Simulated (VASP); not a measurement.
OSZICAR of a VASP run on HgSe (zinc blende):

File OSZICAR:
```
       N       E                     dE             d eps       ncg     rms          rms(c)
DAV:   1     0.467554763909E+02    0.46755E+02   -0.89806E+03   528   0.127E+03
DAV:   2    -0.648112432196E+02   -0.11157E+03   -0.10598E+03   565   0.280E+02
DAV:   3    -0.695038713454E+02   -0.46926E+01   -0.46670E+01   620   0.593E+01
DAV:   4    -0.695285891511E+02   -0.24718E-01   -0.24713E-01   545   0.433E+00
DAV:   5    -0.695287219863E+02   -0.13284E-03   -0.13283E-03   630   0.299E-01    0.826E+00
DAV:   6    -0.639680629307E+02    0.55607E+01   -0.35541E+00   525   0.298E+01    0.101E+01
DAV:   7    -0.641071145527E+02   -0.13905E+00   -0.30468E-01   520   0.667E+00    0.609E+00
DAV:   8    -0.639894896832E+02    0.11762E+00   -0.19317E-01   535   0.418E+00    0.121E+00
DAV:   9    -0.641159791005E+02   -0.12649E+00   -0.73280E-02   525   0.263E+00    0.504E-01
DAV:  10    -0.641067175156E+02    0.92616E-02   -0.65050E-03   540   0.945E-01    0.240E-01
DAV:  11    -0.641144109338E+02   -0.76934E-02   -0.47332E-03   525   0.717E-01    0.109E-01
DAV:  12    -0.641167886572E+02   -0.23777E-02   -0.19220E-03   540   0.391E-01    0.448E-02
DAV:  13    -0.641146548993E+02    0.21338E-02   -0.11742E-03   520   0.348E-01    0.510E-02
DAV:  14    -0.641166208179E+02   -0.19659E-02   -0.46353E-04   520   0.205E-01    0.194E-02
DAV:  15    -0.641167803153E+02   -0.15950E-03   -0.34971E-04   530   0.176E-01    0.576E-03
DAV:  16    -0.641168696176E+02   -0.89302E-04   -0.44317E-05   530   0.663E-02    0.294E-03
DAV:  17    -0.641168782688E+02   -0.86512E-05   -0.37535E-06   565   0.207E-02    0.246E-03
DAV:  18    -0.641168788212E+02   -0.55239E-06   -0.10192E-06   373   0.114E-02
   1 F= -.64116879E+02 E0= -.64116766E+02  d E =-.641169E+02
       N       E                     dE             d eps       ncg     rms          rms(c)
DAV:   1    -0.649960388587E+02   -0.87916E+00   -0.20251E+01   530   0.593E+01    0.975E+00
DAV:   2    -0.642032666412E+02    0.79277E+00   -0.17942E+00   520   0.199E+01    0.328E+00
DAV:   3    -0.641578412475E+02    0.45425E-01   -0.19178E-01   520   0.560E+00    0.345E+00
DAV:   4    -0.640919269963E+02    0.65914E-01   -0.91668E-02   520   0.314E+00    0.556E-01
DAV:   5    -0.641408179675E+02   -0.48891E-01   -0.24114E-02   520   0.213E+00    0.339E-01
DAV:   6    -0.641294182526E+02    0.11400E-01   -0.88630E-03   520   0.114E+00    0.749E-02
DAV:   7    -0.641405557007E+02   -0.11137E-01   -0.88934E-03   520   0.128E+00    0.283E-02
DAV:   8    -0.641409935411E+02   -0.43784E-03   -0.10599E-03   530   0.431E-01    0.366E-02
DAV:   9    -0.641412616095E+02   -0.26807E-03   -0.31630E-04   520   0.221E-01    0.109E-02
DAV:  10    -0.641413039661E+02   -0.42357E-04   -0.42051E-05   540   0.101E-01    0.470E-03
DAV:  11    -0.641412965344E+02    0.74317E-05   -0.16235E-05   540   0.681E-02    0.242E-03
DAV:  12    -0.641413102404E+02   -0.13706E-04   -0.61993E-06   520   0.442E-02    0.924E-04
DAV:  13    -0.641413109240E+02   -0.68358E-06   -0.58279E-07   350   0.100E-02
   2 F= -.64141311E+02 E0= -.64141198E+02  d E =-.244321E-01
       N       E                     dE             d eps       ncg     rms          rms(c)
DAV:   1    -0.642303550355E+02   -0.89045E-01   -0.18824E+00   535   0.174E+01    0.226E+00
DAV:   2    -0.641511226453E+02    0.79232E-01   -0.19785E-01   520   0.707E+00    0.738E-01
DAV:   3    -0.641468239080E+02    0.42987E-02   -0.21098E-02   520   0.176E+00    0.798E-01
DAV:   4    -0.641375803600E+02    0.92435E-02   -0.14585E-02   520   0.133E+00    0.152E-01
DAV:   5    -0.641464255651E+02   -0.88452E-02   -0.40500E-03   520   0.859E-01    0.639E-02
DAV:   6    -0.641456151006E+02    0.81046E-03   -0.81324E-04   520   0.284E-01    0.308E-02
DAV:   7    -0.641464159368E+02   -0.80084E-03   -0.68549E-04   520   0.359E-01    0.148E-02
DAV:   8    -0.641464186665E+02   -0.27297E-05   -0.92846E-05   520   0.135E-01    0.989E-03
DAV:   9    -0.641464620112E+02   -0.43345E-04   -0.46031E-05   520   0.849E-02    0.761E-03
DAV:  10    -0.641464687379E+02   -0.67267E-05   -0.35231E-06   555   0.266E-02    0.299E-03
DAV:  11    -0.641464639034E+02    0.48345E-05   -0.21019E-06   527   0.244E-02    0.875E-04
DAV:  12    -0.641464688371E+02   -0.49336E-05   -0.27374E-06   520   0.283E-02    0.593E-04
DAV:  13    -0.641464688000E+02    0.37042E-07   -0.20391E-07   260   0.803E-03
   3 F= -.64146469E+02 E0= -.64146356E+02  d E =-.295900E-01
```

Which electronic solver shows in the log?

It is blocked Davidson (ALGO = Normal, or the opening steps of other solvers). The INCAR had ALGO = Normal.

Can the final energy be trusted as converged?

The calculation finished and met its thresholds. It stopped with EDIFF = 1E-6, NELM = 100, NSW = 60 and EDIFFG = -0.01 after 3 ionic steps (r2SCAN meta-GGA, plane waves, VASP's PBE PAW potentials (set 64)). Energy and stress use the plane-wave basis of the starting cell.

The compound is HgSe in the zinc blende structure. This run relaxes it. Symmetry was kept, so distortions that lower it aren't found.
